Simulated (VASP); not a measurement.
A convergence study with VASP on InP (space group F-43m): one setting is varied, all else stays as given below, so the limit is that of these other settings. The dielectric constants come out far too high for InP at every cut-off, since the coarse Γ-centred mesh gives too much weight to the small LDA gap at Γ. Their change with the cut-off is magnified too, as it follows small shifts of that gap, so neither is to be taken as a property of InP. The Γ modes are without LO–TO splitting, so the highest is the transverse optical one.

```
CELL_PARAMETERS angstrom
      0.00000     2.92619     2.92619
      2.92619     0.00000     2.92619
      2.92619     2.92619     0.00000
ATOMIC_POSITIONS crystal
  In 0.00000 0.00000 0.00000
  P  0.25000 0.25000 0.25000
```

The numbers are results of LDA (Ceperley-Alder, Perdew-Zunger), VASP's LDA PAW potentials (set 64) (plane waves; VASP), not measurements. The tightest run used: 450 eV cut-off, 7×7×7 Γ-centred mesh, Gaussian smearing of 0.010 eV, potentials In_d P.

Problem. The settings run are ENCUT = 150; ENCUT = 180; ENCUT = 210; ENCUT = 255; ENCUT = 300; ENCUT = 360; ENCUT = 450. From which on does the highest Γ mode stay within 2 cm⁻¹ of the tightest run?

Solution. From ENCUT = 210 on: it is off by 1.5 there and by no more than 2 in any finer run, while ENCUT = 180 is off by 5.2.
```csv
setting,mean ε∞,highest Γ mode (cm⁻¹),plane waves,difference judged (cm⁻¹)
ENCUT = 150,47.69,309.0,214,10.7
ENCUT = 180,26.62,293.1,286,5.2
ENCUT = 210,26.18,296.7,356,1.5
ENCUT = 255,25.64,298.6,477,0.3
ENCUT = 300,25.38,298.3,609,0.0
ENCUT = 360,25.22,298.1,789,0.2
ENCUT = 450,25.17,298.3,1096,0.0
```

Left out are rungs that failed or repeat a setting and relaxations that didn't move; long series are thinned to 24 rows.

The structure is a typed InP crystal (space group no. 216). The cell was not relaxed at this level.
